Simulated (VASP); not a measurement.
Calculation: PBE GGA with D3 dispersion (Becke-Johnson damping), VASP's PBE PAW potentials (set 64) (plane waves; VASP 6.6.1).

Input for VASP

POSCAR:
```
C on Ir
1
    7.3799990000     0.0000000000     0.0000000000
   -3.6900000000     6.3912670000     0.0000000000
    0.0000000000     0.0000000000    24.5510750000
Ir C
28 18
Direct
  0.0000000000   0.0000000000   0.3088923482
  0.2379638211   0.0474109158   0.3967102562
  0.1903505325   0.2378303015   0.4843609682
  0.0000000000   0.0000000000   0.5722215744
  0.1427949765   0.4283343831   0.3089019154
  0.3810233304   0.4762590953   0.3967183288
  0.3333330000   0.6666670000   0.4843032668
  0.1410140977   0.4292544866   0.5713704889
  0.2855394066   0.8572050235   0.3089019154
  0.5237409047   0.9047642352   0.3967183288
  0.4766928110   0.0961507424   0.4840728789
  0.2882403889   0.8589859023   0.5713704889
  0.4285619874   0.2855480667   0.3088605070
  0.6666670000   0.3333330000   0.3966369450
  0.6194579314   0.5233071890   0.4840728789
  0.4278059762   0.2843407210   0.5720115807
  0.5716656169   0.7144605934   0.3089019154
  0.8094470947   0.7620361789   0.3967102562
  0.7621696985   0.9525202309   0.4843609682
  0.5707455134   0.7117596111   0.5713704889
  0.7144519333   0.1430139207   0.3088605070
  0.9525890842   0.1905529053   0.3967102562
  0.9038492576   0.3805420686   0.4840728789
  0.7156592790   0.1434652552   0.5720115807
  0.8569860793   0.5714380126   0.3088605070
  0.0952357648   0.6189766696   0.3967183288
  0.0474797691   0.8096494675   0.4843609682
  0.8565347448   0.5721940238   0.5720115807
  0.4446332494   0.2224796619   0.6944733061
  0.3332648409   0.3334911924   0.6954142861
  0.4447248953   0.5559682142   0.6961349713
  0.3333330000   0.6666670000   0.6968688899
  0.4440317858   0.8887576811   0.6961349713
  0.3329276245   0.9994116968   0.6953367679
  0.7775203381   0.2221535875   0.6944733061
  0.6666670000   0.3333330000   0.6949913246
  0.7778464125   0.5553667506   0.6944733061
  0.6664840723   0.6670723755   0.6953367679
  0.7774598916   0.8889930584   0.6954656163
  0.6665088076   0.9997736485   0.6954142861
  0.1115331667   0.2225401084   0.6954656163
  0.0005883032   0.3335159277   0.6953367679
  0.1112423189   0.5552751047   0.6961349713
  0.0002263515   0.6667351591   0.6954142861
  0.1110069416   0.8884668333   0.6954656163
  0.0000000000   0.0000000000   0.6941480363
```

**KPOINTS**
```
Automatic mesh
0
Gamma
4 4 1
0 0 0
```

### INCAR
```
! general
SYSTEM  = C on Ir
PREC    = Normal
ENCUT   = 450
LREAL   = Auto
LASPH   = .TRUE.
SYMPREC = 1E-4

! electronic loop
EDIFF   = 1E-6
NELM    = 100
NELMIN  = 4
ALGO    = Normal
LMAXMIX = 6

! smearing
ISMEAR  = 1
SIGMA   = 0.1

! functional
GGA     = PE
IVDW    = 12

! output
LWAVE   = .FALSE.
LCHARG  = .FALSE.
LORBIT  = 11
LVHAR   = .TRUE.

! other
LDIPOL  = .TRUE.
IDIPOL  = 3
DIPOL   = 0.5 0.5 0.5
```

POTCAR, in this order: Ir C (PBE.64 set). Program: vasp_std. Read from the step before: WAVECAR.

Output of the run:

File OSZICAR:
```
       N       E                     dE             d eps       ncg     rms          rms(c)
DAV:   1    -0.398789940528E+03   -0.39879E+03   -0.22794E-03  2904   0.204E-01    0.314E-01
DAV:   2    -0.398998246672E+03   -0.20831E+00   -0.41293E-01  2968   0.276E+00    0.433E+00
DAV:   3    -0.398789591114E+03    0.20866E+00   -0.33467E-01  2920   0.258E+00    0.304E-01
DAV:   4    -0.398788777568E+03    0.81355E-03   -0.51501E-03  2428   0.270E-01    0.573E-02
DAV:   5    -0.398788811504E+03   -0.33936E-04   -0.49476E-04  2080   0.953E-02    0.496E-02
DAV:   6    -0.398788794259E+03    0.17245E-04   -0.73016E-05  2024   0.518E-02    0.245E-02
DAV:   7    -0.398788791413E+03    0.28463E-05   -0.13864E-05  2224   0.192E-02    0.167E-02
DAV:   8    -0.398788790072E+03    0.13406E-05   -0.19096E-06  1096   0.691E-03    0.106E-02
DAV:   9    -0.398788789832E+03    0.24008E-06   -0.11646E-06   960   0.468E-03
   1 F= -.41709731E+03 E0= -.41709429E+03  d E =-.905688E-02
```

File OUTCAR:
```
------------------------ aborting loop because EDIFF is reached ----------------------------------------
 Edisp (eV)  -18.30852
  FORCE on cell =-STRESS in cart. coord.  units (eV):
  Direction    XX          YY          ZZ          XY          YZ          ZX
  --------------------------------------------------------------------------------------
  Total     -61.38881   -61.38881     8.10163     0.00000     0.00000     0.00000
  in kB     -84.93487   -84.93488    11.20906     0.00001     0.00000     0.00000
  external pressure =      -52.89 kB  Pullay stress =        0.00 kB
  volume of cell :     1158.01
      direct lattice vectors                 reciprocal lattice vectors
     7.379999000  0.000000000  0.000000000     0.135501373  0.078231760  0.000000000
    -3.690000000  6.391267000  0.000000000     0.000000000  0.156463499  0.000000000
     0.000000000  0.000000000 24.551075000     0.000000000  0.000000000  0.040731414
 POSITION                                       TOTAL-FORCE (eV/Angst)
 -----------------------------------------------------------------------------------
      0.00000      0.00000      7.58364         0.000000      0.000000     -0.030190
      1.58123      0.30302      9.73966        -0.008141      0.013064     -0.091297
      0.52719      1.52004     11.89158        -0.013912      0.004088     -0.005807
      0.00000      0.00000     14.04865         0.000000      0.000000     -0.079148
     -0.52673      2.73760      7.58387        -0.003394      0.008999     -0.054116
      1.05456      3.04390      9.73986        -0.006595     -0.004019     -0.091231
     -0.00000      4.26085     11.89017         0.000000      0.000000     -0.026695
     -0.54327      2.74348     14.02776         0.034576      0.014278      0.015269
     -1.05581      5.47863      7.58387         0.009490     -0.001560     -0.054116
      0.52663      5.78259      9.73986         0.006778     -0.003701     -0.091231
      3.16320      0.61453     11.88451        -0.005897     -0.004491      0.014436
     -1.04244      5.49001     14.02776        -0.004923     -0.037083      0.015269
      2.10911      1.82501      7.58286        -0.002329      0.000636     -0.063483
      3.69000      2.13042      9.73786         0.000000      0.000000     -0.125857
      2.64060      3.34460     11.88451        -0.000941      0.007353      0.014436
      2.10799      1.81730     14.04350        -0.000697      0.013570     -0.048042
      1.58253      4.56631      7.58387        -0.006097     -0.007439     -0.054116
      3.16181      4.87038      9.73966         0.015384      0.000519     -0.091297
      2.11001      6.08781     11.89158         0.003415     -0.014092     -0.005807
      1.58571      4.54905     14.02776        -0.029653      0.022804      0.015269
      4.74493      0.91404      7.58286         0.000614     -0.002335     -0.063483
      6.32697      1.21787      9.73966        -0.007243     -0.013582     -0.091297
      5.26621      2.43215     11.88451         0.006838     -0.002862      0.014436
      4.75218      0.91692     14.04350        -0.011403     -0.007389     -0.048042
      4.21595      3.65221      7.58286         0.001715      0.001699     -0.063483
     -1.58118      3.95605      9.73986        -0.000184      0.007721     -0.091231
     -2.63721      5.17469     11.89158         0.010497      0.010004     -0.005807
      4.20983      3.65704     14.04350         0.012101     -0.006181     -0.048042
      2.46044      1.42193     17.05007        -0.042583     -0.135333      0.063004
      1.22891      2.13143     17.07317         0.031934      0.097141      0.068380
      1.23055      3.55334     17.09086        -0.136212     -0.041530      0.117479
     -0.00000      4.26085     17.10888         0.000000      0.000000      0.135509
     -0.00256      5.68029     17.09086         0.104072     -0.097198      0.117479
     -1.23082      6.38751     17.07127        -0.022452      0.121127      0.070547
      4.91835      1.41984     17.05007         0.138493      0.030788      0.063004
      3.69000      2.13042     17.06278         0.000000      0.000000     -0.022742
      3.69120      3.54950     17.05007        -0.095910      0.104545      0.063004
      2.45715      4.26344     17.07127         0.116125     -0.041119      0.070547
      2.45727      5.68179     17.07443         0.001741     -0.023127      0.028916
      1.22967      6.38982     17.07317        -0.100094     -0.020915      0.068380
      0.00194      1.42231     17.07443        -0.020899      0.010055      0.028916
     -1.22633      2.13159     17.07127        -0.093673     -0.080008      0.070547
     -1.22800      3.54891     17.09086         0.032140      0.138728      0.117479
     -2.45858      4.26128     17.07317         0.068160     -0.076226      0.068380
     -2.45921      5.67843     17.07443         0.019158      0.013072      0.028916
      0.00000      0.00000     17.04208         0.000000      0.000000      0.076957
 -----------------------------------------------------------------------------------
    total drift:                                0.002084     -0.001211      0.021843
  FREE ENERGIE OF THE ION-ELECTRON SYSTEM (eV)
  ---------------------------------------------------
  free  energy   TOTEN  =      -417.0973136627 eV

  energy  without entropy=     -417.0882567786  energy(sigma->0) =     -417.09429470

 total charge

# of ion       s       p       d       tot
------------------------------------------
    1        0.647   0.523   6.883   8.053
    2        0.655   0.702   6.924   8.281
    3        0.655   0.703   6.924   8.282
    4        0.646   0.529   6.913   8.088
    5        0.647   0.522   6.883   8.051
    6        0.654   0.702   6.924   8.280
    7        0.657   0.707   6.924   8.288
    8        0.649   0.527   6.924   8.100
    9        0.647   0.522   6.883   8.051
   10        0.654   0.702   6.924   8.280
   11        0.656   0.706   6.927   8.290
   12        0.649   0.527   6.924   8.100
   13        0.647   0.522   6.884   8.052
   14        0.656   0.705   6.926   8.287
   15        0.656   0.706   6.927   8.290
   16        0.646   0.529   6.916   8.091
   17        0.647   0.522   6.883   8.051
   18        0.655   0.702   6.924   8.281
   19        0.655   0.703   6.924   8.282
   20        0.649   0.527   6.924   8.100
   21        0.647   0.522   6.884   8.052
   22        0.655   0.702   6.924   8.281
   23        0.656   0.706   6.927   8.290
   24        0.646   0.529   6.916   8.091
   25        0.647   0.522   6.884   8.052
   26        0.654   0.702   6.924   8.280
   27        0.655   0.703   6.924   8.282
   28        0.646   0.529   6.916   8.091
   29        0.867   1.787   0.000   2.654
   30        0.867   1.792   0.000   2.659
   31        0.868   1.794   0.000   2.661
   32        0.867   1.795   0.000   2.663
   33        0.868   1.794   0.000   2.661
   34        0.867   1.791   0.000   2.658
   35        0.867   1.787   0.000   2.654
   36        0.868   1.793   0.000   2.661
   37        0.867   1.787   0.000   2.654
...
```
(Selected blocks of OUTCAR.)

This is a single-point run at fixed atoms and cell. The structure isn't fully relaxed: forces of up to 0.18 eV/Å remain.  At this cut-off the stress carries a Pulay error, which pulls relaxed volumes low.

The cell is a graphene sheet on a four-layer iridium slab, on one in-plane lattice. The iridium is stretched to fit the graphene, hence the large in-plane stress, which pulls the cell to contract.
